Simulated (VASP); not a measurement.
# Rb: surface energy and work function by face, part 3 of 4

Which face of Rb is cheapest, and which holds its electrons hardest?

VASP 6.6.1; r2SCAN; plane waves and PAW (Rb_pv).

So far. Step 4 (Relaxing the slab, 7 atoms, face Rb(110)): The start already met the threshold, so nothing moved, which says little where the restoring forces are soft. Step 5 (Vacuum level and density of states, 7 atoms, face …): The vacuum level lies 2.17 eV above the Fermi level at the upper face; both faces agree, as the slab has next to no dipole.

## 6. Surface relaxation, 9 atoms, face Rb(100)

System of this step: Rb(100). The cell holds 9 atoms: 9 Rb. Cell: a = 5.746 Å, b = 5.746 Å, c = 37.984 Å, α = 90.0°, β = 90.0°, γ = 90.0°. It derives from Rb. 9 layers of bcc Rb, cut at this functional's lattice. Vacuum lies along c.

Input file INCAR:

```
SYSTEM = Rb
PREC = Normal
ENCUT = 320
EDIFF = 1E-05
NELM = 120
ISMEAR = 1
SIGMA = 0.15
LREAL = .FALSE.
ALGO = Normal
METAGGA = R2SCAN
LASPH = .TRUE.
NBANDS = 40
LORBIT = 11
LWAVE = .FALSE.
LCHARG = .FALSE.
KPAR = 2
NCORE = 2
IBRION = 2
NSW = 40
ISIF = 2
EDIFFG = -0.03
POTIM = 0.4
MAXMIX = 40
```

Input file POSCAR:

```
Rb
1.0
    5.7460913894      0.0000000000      0.0000000000
    0.0000000000      5.7460913894      0.0000000000
    0.0000000000      0.0000000000     37.9843655576
Rb
9
Direct
    0.0000000000      0.0000000000      0.1974496600
    0.5000000000      0.5000000000      0.2730872400
    0.0000000000      0.0000000000      0.3487248300
    0.5000000000      0.5000000000      0.4243624100
    0.0000000000      0.0000000000      0.5000000000
    0.5000000000      0.5000000000      0.5756375900
    0.0000000000      0.0000000000      0.6512751700
    0.5000000000      0.5000000000      0.7269127600
    0.0000000000      0.0000000000      0.8025503400
```

Input file KPOINTS:

```
Automatic mesh
0
Gamma
5 5 1
0 0 0
```

PAW data sets: Rb_pv (PBE family, release 64).

On the command line:

```
$ mpirun -np 4 vasp_std
```

The program printed:

```text
[banner, memory and clock lines left out]
running    4 mpi-ranks, on    1 nodes
 distrk:  each k-point on    2 cores,    2 groups
 distr:  one band on    2 cores,    1 groups

 POSCAR found type information on POSCAR Rb
 POSCAR found :  1 types and       9 ions
 [... a notice as in an earlier step ...]

 LDA part: xc-table for (None), standard interpolation
 POSCAR, INCAR and KPOINTS ok, starting setup
 FFT: planning ... GRIDC
 FFT: planning ... GRID_SOFT
 FFT: planning ... GRID
 WAVECAR not read
 entering main loop
       N       E                     dE             d eps       ncg     rms          rms(c)
DAV:   1    -0.117855410459E+02   -0.11786E+02   -0.19743E+04   688   0.758E+02
DAV:   2    -0.127606944209E+03   -0.11582E+03   -0.11080E+03   536   0.144E+02
DAV:   3    -0.131346656091E+03   -0.37397E+01   -0.35321E+01   584   0.176E+01
DAV:   4    -0.131509107054E+03   -0.16245E+00   -0.16213E+00   584   0.279E+00
DAV:   5    -0.131519119973E+03   -0.10013E-01   -0.10012E-01   624   0.476E-01    0.367E+00
DAV:   6    -0.124868961158E+03    0.66502E+01   -0.49676E+00   576   0.990E+00    0.339E+00
DAV:   7    -0.124565572008E+03    0.30339E+00   -0.26677E+00   552   0.324E+00    0.304E+00
DAV:   8    -0.124597061950E+03   -0.31490E-01   -0.32327E-01   552   0.213E+00    0.158E+00
DAV:   9    -0.124615254382E+03   -0.18192E-01   -0.12934E-01   528   0.135E+00    0.253E-01
DAV:  10    -0.124612498894E+03    0.27555E-02   -0.22491E-02   552   0.597E-01    0.122E-01
DAV:  11    -0.124614737995E+03   -0.22391E-02   -0.70631E-03   520   0.321E-01    0.736E-02
DAV:  12    -0.124615509565E+03   -0.77157E-03   -0.13665E-03   560   0.130E-01    0.547E-02
DAV:  13    -0.124616367047E+03   -0.85748E-03   -0.18239E-03   488   0.138E-01    0.215E-02
DAV:  14    -0.124616661221E+03   -0.29417E-03   -0.38076E-04   544   0.636E-02    0.181E-02
DAV:  15    -0.124617142253E+03   -0.48103E-03   -0.43796E-04   384   0.514E-02    0.107E-02
DAV:  16    -0.124617263579E+03   -0.12133E-03   -0.99303E-05   408   0.346E-02    0.820E-03
DAV:  17    -0.124617399748E+03   -0.13617E-03   -0.79789E-05   352   0.232E-02    0.492E-03
DAV:  18    -0.124617515675E+03   -0.11593E-03   -0.53766E-05   408   0.179E-02    0.274E-03
DAV:  19    -0.124617584630E+03   -0.68955E-04   -0.20023E-05   368   0.990E-03    0.219E-03
DAV:  20    -0.124617635207E+03   -0.50577E-04   -0.11955E-05   360   0.760E-03    0.117E-03
DAV:  21    -0.124617677182E+03   -0.41975E-04   -0.10586E-05   344   0.626E-03    0.661E-04
DAV:  22    -0.124617685926E+03   -0.87445E-05   -0.20152E-06   336   0.316E-03
   1 F= -.12461769E+03 E0= -.12461854E+03  d E =-.124618E+03
 curvature:   0.00 expect dE= 0.000E+00 dE for cont linesearch  0.000E+00
 trial: gam= 0.00000 g(F)=  0.804E-04 g(S)=  0.000E+00 ort = 0.000E+00 (trialstep = 0.100E+01)
 search vector abs. value=  0.804E-04
 reached required accuracy - stopping structural energy minimisation
```

The job ended after 1.9 min (4 MPI ranks of Intel Xeon 6975P-C (Granite Rapids), shared host; peak memory 1.2 GiB; 7.5 min of CPU time).

Parts of OUTCAR (step 6):

```text
   k-points           NKPTS =      6   k-points in BZ     NKDIM =      6   number of bands    NBANDS=     40

   ENCUT  =  320.0 eV  23.52 Ry    4.85 a.u.   8.38  8.38 55.40*2*pi/ulx,y,z

   NELECT =      63.0000    total number of electrons

 E-fermi :  -1.3223

 k-point     1 :       0.0000    0.0000    0.0000
  band No.  band energies     occupation
    ...
     29      -3.1865      2.00000
     30      -2.9128      2.00000
     31      -2.5206      2.00000
     32      -2.0727      2.00000
     33      -1.5723      2.04003
     34      -1.0927     -0.05256
     35      -0.6267     -0.00000
     36      -0.2341     -0.00000
     37       0.0222     -0.00000
     38       0.1529     -0.00000
    ...

  Total       -0.5353470     -0.5353470      0.2256512      0.0000000      0.0000000      0.0000000
  in kB       -0.6839054     -0.6839054      0.2882692      0.0000000      0.0000000      0.0000000
  external PRESSURE =      -0.3598472 kB  Pullay stress =       0.0000000 kB

 POSITION                                       TOTAL-FORCE (eV/Angst)
 -----------------------------------------------------------------------------------
      0.00000      0.00000      7.50000        -0.000000      0.000000     -0.024820
      2.87305      2.87305     10.37305         0.000000     -0.000000      0.017151
      0.00000      0.00000     13.24609        -0.000000      0.000000      0.006716
      2.87305      2.87305     16.11914        -0.000000      0.000000     -0.009308
      0.00000      0.00000     18.99218         0.000000      0.000000     -0.000000
      2.87305      2.87305     21.86523         0.000000      0.000000      0.009308
      0.00000      0.00000     24.73827         0.000000      0.000000     -0.006716
      2.87305      2.87305     27.61132         0.000000     -0.000000     -0.017151
      0.00000      0.00000     30.48437         0.000000      0.000000      0.024820
 -----------------------------------------------------------------------------------
    total drift:                               -0.000000      0.000000      0.000000

  FREE ENERGIE OF THE ION-ELECTRON SYSTEM (eV)
  ---------------------------------------------------
  free  energy   TOTEN  =      -124.6176859264 eV

  energy  without entropy=     -124.6202430990  energy(sigma->0) =     -124.61853832

[... 1 part as in an earlier step ...]

[... 15 further parts left out ...]
```

CONTCAR:

```
Rb
   1.00000000000000
     5.7460913894000001    0.0000000000000000    0.0000000000000000
     0.0000000000000000    5.7460913894000001    0.0000000000000000
     0.0000000000000000    0.0000000000000000   37.9843655576000003
  Rb
     9
Direct
     0.0000000000000000    0.0000000000000000    0.1974496599999966
     0.5000000000000000    0.5000000000000000    0.2730872400000024
     0.0000000000000000    0.0000000000000000    0.3487248300000019
     0.5000000000000000    0.5000000000000000    0.4243624100000005
     0.0000000000000000    0.0000000000000000    0.5000000000000000
     0.5000000000000000    0.5000000000000000    0.5756375899999995
     0.0000000000000000    0.0000000000000000    0.6512751699999981
     0.5000000000000000    0.5000000000000000    0.7269127599999976
     0.0000000000000000    0.0000000000000000    0.8025503400000034
```

The run keeps the 16 symmetry operations of its start, so it cannot find a distortion of lower symmetry.

No atom moved by 0.005 Å in the relaxation.

Numbers from this step:

```
electronic steps        : 22
electrons               : 63
free energy (TOTEN)     : -124.6177 eV
energy at zero smearing : -124.6185 eV
```

The start already met the threshold, so nothing moved, which says little where the restoring forces are soft.

## 7. Vacuum level and density of states, 9 atoms, face Rb(100)

Input file INCAR:

```
SYSTEM = Rb
PREC = Normal
ENCUT = 320
EDIFF = 1E-06
NELM = 120
ISMEAR = 1
SIGMA = 0.15
LREAL = .FALSE.
ALGO = Normal
METAGGA = R2SCAN
LASPH = .TRUE.
NBANDS = 40
LORBIT = 11
LWAVE = .FALSE.
LCHARG = .TRUE.
KPAR = 2
NCORE = 2
IDIPOL = 3
LDIPOL = .TRUE.
DIPOL = 0.5 0.5 0.5
LVHAR = .TRUE.
LVACPOTAV = .TRUE.
NEDOS = 1500
```

POSCAR is that of step 6.

KPOINTS is that of step 6.

On the command line:

```
$ mpirun -np 4 vasp_std
```

The program printed:

```text
[... set-up lines as in an earlier step ...]
 entering main loop
       N       E                     dE             d eps       ncg     rms          rms(c)
DAV:   1    -0.117855410458E+02   -0.11786E+02   -0.19743E+04   688   0.758E+02
[... 5 cycles as in an earlier step ...]
DAV:   7    -0.124565572009E+03    0.30339E+00   -0.26677E+00   552   0.324E+00    0.304E+00
[... 6 cycles as in an earlier step ...]
DAV:  14    -0.124616661222E+03   -0.29417E-03   -0.38076E-04   544   0.636E-02    0.181E-02
DAV:  15    -0.124617142304E+03   -0.48108E-03   -0.43847E-04   480   0.514E-02    0.106E-02
DAV:  16    -0.124617261948E+03   -0.11964E-03   -0.95034E-05   456   0.332E-02    0.814E-03
DAV:  17    -0.124617395781E+03   -0.13383E-03   -0.78985E-05   496   0.229E-02    0.507E-03
DAV:  18    -0.124617510898E+03   -0.11512E-03   -0.50535E-05   416   0.158E-02    0.262E-03
DAV:  19    -0.124617587376E+03   -0.76478E-04   -0.26426E-05   408   0.105E-02    0.227E-03
DAV:  20    -0.124617648626E+03   -0.61250E-04   -0.15590E-05   360   0.805E-03    0.975E-04
DAV:  21    -0.124617677608E+03   -0.28982E-04   -0.65180E-06   336   0.482E-03    0.741E-04
DAV:  22    -0.124617686461E+03   -0.88535E-05   -0.22195E-06   360   0.329E-03    0.322E-04
DAV:  23    -0.124617689790E+03   -0.33292E-05   -0.10202E-06   336   0.263E-03    0.164E-04
DAV:  24    -0.124617690465E+03   -0.67417E-06   -0.24421E-07   368   0.179E-03
 [... a notice as in an earlier step ...]

   1 F= -.12461769E+03 E0= -.12461854E+03  d E =0.255605E-02
```

It took 2 min on 4 MPI ranks; peak memory 1.3 GiB.

OUTCAR, selected parts (step 7):

```text
   NELECT =      63.0000    total number of electrons

 E-fermi :  -1.3222

 k-point     1 :       0.0000    0.0000    0.0000
  band No.  band energies     occupation
    ...
     29      -3.1864      2.00000
     30      -2.9127      2.00000
     31      -2.5205      2.00000
     32      -2.0726      2.00000
     33      -1.5722      2.04004
     34      -1.0926     -0.05252
     35      -0.6267     -0.00000
     36      -0.2337     -0.00000
     37       0.0222     -0.00000
     38       0.1529     -0.00000
    ...

  Total       -0.5352458     -0.5352458      0.2256368      0.0000000      0.0000000     -0.0000000
  in kB       -0.6837761     -0.6837761      0.2882509      0.0000000      0.0000000     -0.0000000
  external PRESSURE =      -0.3597671 kB  Pullay stress =       0.0000000 kB

 POSITION                                       TOTAL-FORCE (eV/Angst)
 -----------------------------------------------------------------------------------
      0.00000      0.00000      7.50000        -0.000000      0.000000     -0.024759
      2.87305      2.87305     10.37305        -0.000000      0.000000      0.017257
      0.00000      0.00000     13.24609        -0.000000     -0.000000      0.006739
      2.87305      2.87305     16.11914        -0.000000     -0.000000     -0.009365
      0.00000      0.00000     18.99218        -0.000000     -0.000000      0.000000
      2.87305      2.87305     21.86523        -0.000000      0.000000      0.009365
      0.00000      0.00000     24.73827         0.000000     -0.000000     -0.006739
      2.87305      2.87305     27.61132         0.000000      0.000000     -0.017257
      0.00000      0.00000     30.48437         0.000000     -0.000000      0.024759
 -----------------------------------------------------------------------------------
    total drift:                               -0.000000      0.000000      0.000000

  FREE ENERGIE OF THE ION-ELECTRON SYSTEM (eV)
  ---------------------------------------------------
  free  energy   TOTEN  =      -124.6176904645 eV

  energy  without entropy=     -124.6202465181  energy(sigma->0) =     -124.61854248

 vacuum level on the upper side and lower side of the slab         0.728         0.728

[... 10 parts as in an earlier step ...]

[... 8 further parts left out ...]
```

This step gave:

```yaml
electronic_steps: 24
vacuum_levels: 0.728, 0.728 eV
work_functions_of_the_upper_and_lower_face: 2.050, 2.050 eV
```

The planar average of the electrostatic potential oscillates, so the rows of the table below give means over windows of 1 Å about each position, cut where the curve ends. Its maxima inside the range that stand out by 2 % of the span (Å: eV): 10.2: 1.12, 13.5: 1.12, 16.1: 1.17, 19.0: 1.06, 21.9: 1.17, 24.5: 1.12, 27.8: 1.12. Its minima: 8.6: 0.918, 11.6: 0.885, 14.5: 0.988, 17.7: 0.917, 20.2: 0.917, 23.5: 0.988, 26.3: 0.885, 29.4: 0.918.

Zero at the Fermi level. Planar average of the electrostatic potential against height; means over each step:

height (Å), planar average of the electrostatic potential (eV) and a bar from the least value:
```
        0       2.06 ##############################
        1       2.06 ##############################
        2       2.06 ##############################
        3       2.05 ##############################
        4       2.01 #############################
        5       1.86 #########################
        6       1.33 ###########
        7       0.96 #
        8       0.96 #
        9       0.95 #
       10       1.10 #####
       11       1.01 ###
       12       0.91 
       13       1.08 #####
       14       1.06 ####
       15       1.03 ###
       16       1.15 ######
       17       1.02 ###
       18       0.96 #
       19       1.05 ####
       20       0.96 #
       21       1.02 ###
       22       1.15 ######
       23       1.03 ###
       24       1.06 ####
       25       1.08 ####
       26       0.91 
       27       1.01 ###
       28       1.09 #####
       29       0.95 #
       30       0.96 #
       31       0.96 #
       32       1.34 ###########
       33       1.86 #########################
       34       2.01 #############################
       35       2.05 ##############################
       36       2.06 ##############################
       37       2.06 ##############################
```

Density of states in the PAW spheres, an atom over height of the layer and energy from the Fermi level.

Values in states/eV, 22 rows by 9 columns, each cell a mean:
```
0.185 0.203 0.173 0.185 0.202 0.185 0.173 0.203 0.185
0.160 0.198 0.215 0.203 0.199 0.203 0.215 0.198 0.160
0.108 0.097 0.098 0.110 0.124 0.110 0.098 0.097 0.108
0.103 0.137 0.134 0.122 0.107 0.122 0.134 0.137 0.103
0.056 0.074 0.061 0.073 0.080 0.073 0.061 0.074 0.056
0.035 0.064 0.060 0.053 0.054 0.053 0.060 0.064 0.035
0.007 0.017 0.022 0.022 0.022 0.022 0.022 0.017 0.007
0.000 0.000 0.001 0.001 0.001 0.001 0.001 0.000 0.000
0.000 0.000 0.000 0.000 0.000 0.000 0.000 0.000 0.000
0.000 0.000 0.000 0.000 0.000 0.000 0.000 0.000 0.000
0.000 0.000 0.000 0.000 0.000 0.000 0.000 0.000 0.000
0.000 0.000 0.000 0.000 0.000 0.000 0.000 0.000 0.000
0.000 0.000 0.000 0.000 0.000 0.000 0.000 0.000 0.000
0.000 0.000 0.000 0.000 0.000 0.000 0.000 0.000 0.000
0.000 0.000 0.000 0.000 0.000 0.000 0.000 0.000 0.000
0.000 0.000 0.000 0.000 0.000 0.000 0.000 0.000 0.000
0.000 0.000 0.000 0.000 0.000 0.000 0.000 0.000 0.000
0.000 0.000 0.000 0.000 0.000 0.000 0.000 0.000 0.000
0.000 0.000 0.000 0.000 0.000 0.000 0.000 0.000 0.000
0.000 0.000 0.000 0.000 0.000 0.000 0.000 0.000 0.000
0.000 0.000 0.000 0.000 0.000 0.000 0.000 0.000 0.000
0.000 0.000 0.000 0.000 0.000 0.000 0.000 0.000 0.000
```
Columns: height of the layer (Å) from 7.5 to 30.5; rows upwards: energy from the Fermi level (eV) from -7.9 to 0.5.

Valence density in the ca plane at fractional y = 0.000, with atoms of Rb within 0.2 Å of it. It is the smooth field of the valence electrons, not physical close to the nuclei.

Values in e/Å³, 8 rows by 16 columns, each cell a mean:
```
0.6 0.0 0.0 0.0 0.5 1.3 0.4 0.0 0.0 0.0 0.7 1.2 0.2 0.0 0.0 0.0
0.1 0.0 0.0 0.0 0.1 0.3 0.1 0.0 0.0 0.0 0.1 0.2 0.0 0.0 0.0 0.0
0.0 0.0 0.0 0.0 0.0 0.0 0.0 0.0 0.0 0.0 0.0 0.0 0.0 0.0 0.0 0.0
0.0 0.0 0.0 0.0 0.0 0.0 0.0 0.0 0.0 0.0 0.0 0.0 0.0 0.0 0.0 0.0
0.0 0.0 0.0 0.0 0.0 0.0 0.0 0.0 0.0 0.0 0.0 0.0 0.0 0.0 0.0 0.0
0.0 0.0 0.0 0.0 0.0 0.0 0.0 0.0 0.0 0.0 0.0 0.0 0.0 0.0 0.0 0.0
0.2 0.0 0.0 0.0 0.2 0.5 0.1 0.0 0.0 0.0 0.3 0.5 0.1 0.0 0.0 0.0
0.8 0.0 0.0 0.0 0.6 1.5 0.4 0.0 0.0 0.0 0.9 1.4 0.2 0.0 0.0 0.0
```
Columns run along c (16.0 Å, from fractional 0.51 to 0.93 of the cell), rows up along a (5.7 Å). Atoms in or near the plane, at fractional coordinates: Rb at (0.65, 0.00), Rb at (0.80, 0.00).

The map of layer states is cut here 0.5 eV above the Fermi level, so it leaves out the states above that.

The vacuum level lies 2.05 eV above the Fermi level at the upper face; both faces agree, as the slab has next to no dipole.

The program warns that it found no field-free vacuum at its default tolerance, so these levels carry more doubt.

On this mesh the fine structure of the density of states is sampling noise, and high empty states may be cut by the number of bands.

(Part 3 of 4 ends here.)

[Lines on the potential files, build, host, timing and source positions are cut from VASP's logs without a mark.]

[Logs are printed without paths, hosts, clocks, repeated set-up lines and the standing remarks that a program may print on its own settings, such as how far it seeks lower states.]

[Hosts, paths, dates, database ids (printed as entryN), source tags and the programs' standing remarks are cut or masked in the printed files.]

[Runs that stopped without an error message from VASP are left out.]

[In band tables of VASP the shares of atoms and orbitals are scaled to a sum of 1 inside the atoms' spheres.]
